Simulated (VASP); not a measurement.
## LiCaSc with LDA: from relaxation to properties

Wanted: the relaxed cell of LiCaSc and its properties. The steps: relaxing cell and atoms (LDA), second relaxation, single point with fields (LDA), bands along the symmetry lines (LDA), total and projected DOS (LDA), volume scan with LDA, fit for LDA and elastic constants (LDA). The cell is invented: other elements were put on sites of a known structure type. It may not be a known or stable phase. The atoms of the start are displaced at random from the sites of a P-6m2 cell.

Calculated with VASP 6.6.1; LDA; plane waves and PAW (Li_sv, Ca_sv, Sc_sv); invented cell.

### 1. Starting point

Before any relaxation, the start is as follows. It takes space group P1 (No. 1, triclinic). Conventional cell: a = 3.602 Å, b = 4.137 Å, c = 4.137 Å, α = 120.00°, β = 90.00°, γ = 90.00°. Li has 6 Sc at 2.96 to 3.02 Å and 6 Ca at 2.96 to 3.02 Å nearest. Nearest to Ca lie 3 Sc at 2.38 to 2.40 Å and 6 Li at 2.96 to 3.02 Å. Nearest to Sc lie 3 Ca at 2.38 to 2.40 Å and 6 Li at 2.96 to 3.02 Å. Farther neighbours are not listed.

### 2. Relaxing cell and atoms (LDA)

The start need not lie at this functional's minimum. ISIF = 3 frees volume, shape and positions, and EDIFFG sets the threshold on forces and stress at which the search stops. LDA, the lowest rung, knows the local density alone.

INCAR reads:

```
SYSTEM = LiCaSc
PREC = Accurate
ENCUT = 650
EDIFF = 1E-06
NELM = 100
ISMEAR = 1
SIGMA = 0.2
LREAL = .FALSE.
ALGO = Normal
GGA = CA
LORBIT = 11
LWAVE = .FALSE.
LCHARG = .FALSE.
IBRION = 2
NSW = 60
ISIF = 3
EDIFFG = -0.01
```

POSCAR reads:

```
LiCaSc
1.0
    4.1365393600      0.0000000000      0.0000000000
   -2.0682696800      3.5823481700      0.0000000000
    0.0000000000      0.0000000000      3.6024159400
Li Ca Sc
1 1 1
Direct
   -0.0004560000     -0.0033100000     -0.0024050000
    0.3396550000      0.6713860000      0.5022420000
    0.6710990000      0.3380690000      0.5026470000
```

KPOINTS reads:

```
Automatic mesh
0
Gamma
6 6 6
0 0 0
```

Potentials, in the order of the species: Li_sv, Ca_sv and Sc_sv (LDA family, release 64).

On the command line:

```sh
$ mpirun -np 1 vasp_std
```

The program printed:

```text
[banner, memory and clock lines left out]
running    1 mpi-ranks, on    1 nodes
 distrk:  each k-point on    1 cores,    1 groups
 distr:  one band on    1 cores,    1 groups

 POSCAR found type information on POSCAR LiCaSc
 POSCAR found :  3 types and       3 ions
 LDA part: xc-table for (Slater(with rela. corr.)+CA(PZ))
 , standard interpolation
 POSCAR, INCAR and KPOINTS ok, starting setup
 FFT: planning ... GRIDC
 FFT: planning ... GRID_SOFT
 FFT: planning ... GRID
 WAVECAR not read
 entering main loop
       N       E                     dE             d eps       ncg     rms          rms(c)
DAV:   1     0.314640115807E+03    0.31464E+03   -0.13321E+04  3600   0.186E+03
DAV:   2     0.111196600769E+02   -0.30352E+03   -0.30141E+03  3896   0.519E+02
DAV:   3    -0.733991541308E+01   -0.18460E+02   -0.18071E+02  6472   0.133E+02
DAV:   4    -0.872421942412E+01   -0.13843E+01   -0.13813E+01  5568   0.261E+01
DAV:   5    -0.881711943115E+01   -0.92900E-01   -0.92865E-01  5768   0.755E+00    0.836E+00
DAV:   6    -0.755678215751E+01    0.12603E+01   -0.95700E+00  5376   0.344E+01    0.298E+00
DAV:   7    -0.750435663837E+01    0.52426E-01   -0.36764E-01  5184   0.783E+00    0.200E+00
DAV:   8    -0.748522453123E+01    0.19132E-01   -0.92037E-02  6040   0.232E+00    0.331E-01
DAV:   9    -0.748407836480E+01    0.11462E-02   -0.87128E-03  5344   0.913E-01    0.183E-01
DAV:  10    -0.748420451664E+01   -0.12615E-03   -0.18143E-03  5496   0.402E-01    0.929E-02
DAV:  11    -0.748412802169E+01    0.76495E-04   -0.41970E-04  4656   0.174E-01    0.148E-02
DAV:  12    -0.748412926382E+01   -0.12421E-05   -0.25991E-05  6072   0.465E-02    0.651E-03
DAV:  13    -0.748412895801E+01    0.30581E-06   -0.24956E-06  3424   0.146E-02
   1 F= -.74841290E+01 E0= -.74878172E+01  d E =-.748413E+01
 curvature:   0.00 expect dE= 0.000E+00 dE for cont linesearch  0.000E+00
 trial: gam= 0.00000 g(F)=  0.185E-02 g(S)=  0.178E+01 ort = 0.000E+00 (trialstep = 0.100E+01)
 search vector abs. value=  0.178E+01
 bond charge predicted
       N       E                     dE             d eps       ncg     rms          rms(c)
DAV:   1    -0.204048564512E+02   -0.12921E+02   -0.38828E+02  5368   0.296E+02    0.252E+01
DAV:   2    -0.139161369648E+02    0.64887E+01   -0.20332E+02  6272   0.151E+02    0.117E+01
DAV:   3    -0.947837890743E+01    0.44378E+01   -0.15965E+01  6168   0.566E+01    0.586E+00
DAV:   4    -0.885243755825E+01    0.62594E+00   -0.71433E+00  7072   0.198E+01    0.307E+00
DAV:   5    -0.884124447028E+01    0.11193E-01   -0.14083E+00  5376   0.103E+01    0.137E+00
DAV:   6    -0.884833642953E+01   -0.70920E-02   -0.12655E-01  6928   0.292E+00    0.609E-01
DAV:   7    -0.885707826541E+01   -0.87418E-02   -0.85572E-02  6760   0.203E+00    0.324E-01
DAV:   8    -0.885536291100E+01    0.17154E-02   -0.26088E-02  5376   0.130E+00    0.103E-01
DAV:   9    -0.885544882386E+01   -0.85913E-04   -0.18995E-03  5912   0.404E-01    0.524E-02
DAV:  10    -0.885539898796E+01    0.49836E-04   -0.23093E-04  5872   0.131E-01    0.152E-02
DAV:  11    -0.885539671360E+01    0.22744E-05   -0.38722E-05  6312   0.515E-02    0.471E-03
DAV:  12    -0.885539673091E+01   -0.17312E-07   -0.21037E-06  3344   0.122E-02
   2 F= -.88553967E+01 E0= -.88589342E+01  d E =-.137127E+01
[... from here on, the cycles between the ionic steps are left out ...]
   3 F= -.95788643E+01 E0= -.95801326E+01  d E =-.209474E+01
   4 F= -.95905843E+01 E0= -.95927853E+01  d E =-.210646E+01
   5 F= -.97698405E+01 E0= -.97697664E+01  d E =-.179256E+00
   6 F= -.97877421E+01 E0= -.97871379E+01  d E =-.197158E+00
   7 F= -.97892693E+01 E0= -.97890019E+01  d E =-.198685E+00
   8 F= -.98128168E+01 E0= -.98127835E+01  d E =-.235475E-01
   9 F= -.98130101E+01 E0= -.98129957E+01  d E =-.237408E-01
  10 F= -.98130143E+01 E0= -.98130046E+01  d E =-.237450E-01
 curvature:  -0.85 expect dE=-0.110E-03 dE for cont linesearch -0.145E-05
 ZBRENT: bracketing found
 ZBRENT: accuracy reached
 trial: gam= 0.00919 g(F)=  0.126E-04 g(S)=  0.116E-03 ort =-0.225E-03 (trialstep = 0.147E+01)
 search vector abs. value=  0.128E-03
 bond charge predicted
       N       E                     dE             d eps       ncg     rms          rms(c)
DAV:   1    -0.981398449096E+01   -0.97114E-03   -0.48307E-02  4400   0.391E+00    0.187E-01
DAV:   2    -0.981333374126E+01    0.65075E-03   -0.33872E-03  5640   0.725E-01    0.916E-02
DAV:   3    -0.981318191238E+01    0.15183E-03   -0.10456E-03  6048   0.210E-01    0.450E-02
DAV:   4    -0.981314296213E+01    0.38950E-04   -0.32270E-04  6312   0.138E-01    0.187E-02
DAV:   5    -0.981314254905E+01    0.41308E-06   -0.14532E-05  5360   0.383E-02    0.908E-03
DAV:   6    -0.981314272707E+01   -0.17802E-06   -0.35088E-06  4616   0.141E-02
  11 F= -.98131427E+01 E0= -.98130760E+01  d E =-.128437E-03
 trial-energy change:   -0.000128  1 .order   -0.000127   -0.000186   -0.000069
 step:   2.3199(harm=  2.3199)  dis= 0.00111  next Energy=    -9.813162 (dE=-0.147E-03)
 reached required accuracy - stopping structural energy minimisation
```

It took 15 min on 1 MPI rank of Intel Xeon Platinum 8375C at 2.90GHz (Ice Lake), shared host; peak memory 0.29 GiB.

Lines that name or quote the potential files are left out of all logs, and their timing lines are given in words.

OUTCAR, selected parts (step 2):

```text
ion  position               nearest neighbor table
   1  1.000  0.997  0.998-   3 2.96   3 2.98   3 2.99   3 2.99   3 3.01   3 3.02
   2  0.340  0.671  0.502-   3 2.38   3 2.39   3 2.40
   3  0.671  0.338  0.503-   2 2.38   2 2.39   2 2.40   1 2.96   1 2.98   1 2.99   1 2.99   1 3.01
                             1 3.02

  LATTYP: Found a hexagonal cell.
 ALAT       =     4.1365393600
 C/A-ratio  =     0.8708767466

 Subroutine GETGRP returns: Found  1 space group operations
 (whereof  1 operations were pure point group operations)

The static configuration has the point symmetry C_1 .

 Found    112 irreducible k-points:

   k-points           NKPTS =    112   k-points in BZ     NKDIM =    112   number of bands    NBANDS=     16

   dimension x,y,z NGX =    36 NGY =   36 NGZ =   30
   dimension x,y,z NGXF=    72 NGYF=   72 NGZF=   60

   ENCUT  =  650.0 eV  47.77 Ry    6.91 a.u.   8.60  8.60  7.49*2*pi/ulx,y,z

   NELECT =      24.0000    total number of electrons

 k-points in reciprocal lattice and weights: Automatic mesh
   0.00000000  0.00000000  0.00000000       0.005
   0.16666667  0.00000000  0.00000000       0.009
   0.00000000  0.16666667  0.00000000       0.009
  -0.16666667  0.16666667  0.00000000       0.009
   0.33333333  0.00000000  0.00000000       0.009
   0.00000000  0.33333333  0.00000000       0.009
  -0.33333333  0.33333333  0.00000000       0.009
   0.50000000  0.00000000  0.00000000       0.005
   0.00000000  0.50000000  0.00000000       0.005
[...]
0.50000000 -0.16666667  0.50000000       0.009
   0.33333333  0.33333333  0.50000000       0.009

 average (electrostatic) potential at core
       1 -65.2769       2 -47.1098       3 -48.6205

 E-fermi :   2.5259

 k-point     1 :       0.0000    0.0000    0.0000
  band No.  band energies     occupation
    ...
      9     -19.1566      2.00000
     10      -1.8010      2.00000
     11       2.2438      2.06276
     12       2.2533      2.06607
     13       2.2923      2.06984
     14       3.3047     -0.00000
     15       3.3087     -0.00000
     16       3.4030     -0.00000

 k-point     2 :       0.1667    0.0000    0.0000
  band No.  band energies     occupation
    ...
      9     -19.1566      2.00000
     10      -1.6013      2.00000
     11       1.8889      2.00006
     12       2.2597      2.06792
     13       2.3570      2.00106
     14       2.9127     -0.01966
     15       3.2551     -0.00000
     16       3.6317     -0.00000

 k-point     3 :       0.0000    0.1667    0.0000
  band No.  band energies     occupation
    ...
      9     -19.1566      2.00000
     10      -1.6008      2.00000
     11       1.8948      2.00008
     12       2.2615      2.06838
     13       2.3504      2.01459
     14       2.9117     -0.01995
     15       3.2577     -0.00000
     16       3.6303     -0.00000

  Total        0.0057984      0.0028055      0.0296836      0.0008649      0.0008223      0.0002238
  in kB        0.1246400      0.0603059      0.6380656      0.0185906      0.0176757      0.0048109
  external PRESSURE =       0.2743372 kB  Pullay stress =       0.0000000 kB

  energy-cutoff  :      650.00
  volume of cell :       74.54
      direct lattice vectors                 reciprocal lattice vectors
     5.369672016  0.003415985  0.000170906     0.186162704  0.107537053 -0.000031195
    -2.681892724  4.642757114  0.000511839    -0.000136971  0.215310139 -0.000042680
     0.000158529  0.000592539  2.988678610    -0.000010622 -0.000043023  0.334596040

 POSITION                                       TOTAL-FORCE (eV/Angst)
 -----------------------------------------------------------------------------------
      0.01186      0.00463      0.00192         0.000520      0.008268      0.001144
      0.01411      3.10781      1.49598         0.002878     -0.005630     -0.003337
      2.70079      1.56289      1.49888        -0.003398     -0.002638      0.002193
 -----------------------------------------------------------------------------------
    total drift:                                0.000303      0.000077     -0.000004

  FREE ENERGIE OF THE ION-ELECTRON SYSTEM (eV)
  ---------------------------------------------------
  free  energy   TOTEN  =        -9.8131427271 eV

  energy  without entropy=       -9.8129425647  energy(sigma->0) =       -9.81307601

 reached required accuracy - stopping structural energy minimisation

 total charge
# of ion       s       p       d       tot
------------------------------------------
    1        2.028   0.058   0.000   2.086
    2        2.101   5.820   0.317   8.238
    3        2.292   6.059   1.056   9.407
--------------------------------------------------
tot          6.421  11.938   1.373  19.731

[... 3 further parts left out ...]
```

CONTCAR:

```
LiCaSc
   1.00000000000000
     5.3696720156451390    0.0034159847094926    0.0001709061859290
    -2.6818927236586148    4.6427571141350645    0.0005118390141997
     0.0001585286529331    0.0005925391750111    2.9886786097527271
  Li              Ca              Sc
     1     1     1
Direct
     0.0027047756092970    0.0009943624465220    0.0006430126410856
     0.3367841386421883    0.6690776635404999    0.5004164805053944
     0.6708090857485135    0.3360729740129745    0.5014245068535225
```

The k-mesh is coarse for a metal. After so large a change of volume the plane waves of the start cell no longer fit, so the final stress carries a basis-set error.

Step by step:

| step | energy less that of the first step (eV) | largest force (eV/Å) | pressure (GPa) | volume (Å³) |
| --- | --- | --- | --- | --- |
| 1 | 0.0000 | 0.1334 | 13.32 | 53.38 |
| 2 | -1.3713 | 0.0677 | 4.38 | 65.25 |
| 3 | -2.0947 | 0.0499 | -2.10 | 83.44 |
| 4 | -2.1065 | 0.0510 | -2.75 | 86.01 |
| 5 | -2.2857 | 0.0243 | -1.92 | 80.97 |
| 6 | -2.3036 | 0.0175 | -1.58 | 79.31 |
| 7 | -2.3051 | 0.0153 | -1.43 | 78.69 |
| 8 | -2.3287 | 0.0106 | -0.09 | 74.83 |
| 9 | -2.3289 | 0.0102 | 0.02 | 74.52 |
| 10 | -2.3289 | 0.0101 | 0.05 | 74.44 |
| 11 | -2.3290 | 0.0084 | 0.03 | 74.54 |

| cell as run | before | after | change |
| --- | --- | --- | --- |
| a (Å) | 4.137 | 5.370 | +29.8 % |
| b (Å) | 4.137 | 5.362 | +29.6 % |
| c (Å) | 3.602 | 2.989 | -17.0 % |
| α (°) | 90.00 | 89.99 | -0.0 % |
| γ (°) | 120.00 | 119.98 | -0.0 % |
| volume (Å³/atom) | 17.79 | 24.85 | +39.6 % |

The atoms that moved most (Å, as changes of fractional coordinates times the final cell):

| atom | dx | dy | dz | length |
| --- | --- | --- | --- | --- |
| Li1 | 0.005 | 0.020 | 0.009 | 0.023 |
| Ca2 | -0.009 | -0.011 | -0.005 | 0.015 |
| Sc3 | 0.004 | -0.009 | -0.004 | 0.011 |

Final coordinates:

```xyz
3
Lattice="5.3697 0.0034 0.0002 -2.6819 4.6428 0.0005 0.0002 0.0006 2.9887" Properties=species:S:1:pos:R:3 pbc="T T T"
Li    0.0119    0.0046    0.0019
Ca    0.0141    3.1078    1.4960
Sc    2.7008    1.5629    1.4989
```

Numbers from this step:

```yaml
electrons: 24
bands: 16
irreducible_k_points: 112
symmetry_operations: 1
free_energy_toten: -9.813 eV
energy_at_zero_smearing: -9.813 eV
fermi_energy: 2.526 eV
pressure: 0.02743 GPa
metallic: yes
scf_cycles_over_all_ionic_steps: 101
```

It ends with a largest force of 0.008 eV/Å and a pressure of 0.03 GPa.

(Continued in part 2 of 5.)

[Lines on the potential files, build, host, timing and source positions are cut from VASP's logs without a mark.]

[Logs are printed without paths, hosts, clocks, repeated set-up lines and the standing remarks that a program may print on its own settings, such as how far it seeks lower states.]

[Hosts, paths, dates, database ids (printed as entryN), source tags and the programs' standing remarks are cut or masked in the printed files.]

[A measured line is paired with the nearest computed mode of its activity, which favours agreement.]

[In band tables of VASP the shares of atoms and orbitals are scaled to a sum of 1 inside the atoms' spheres.]
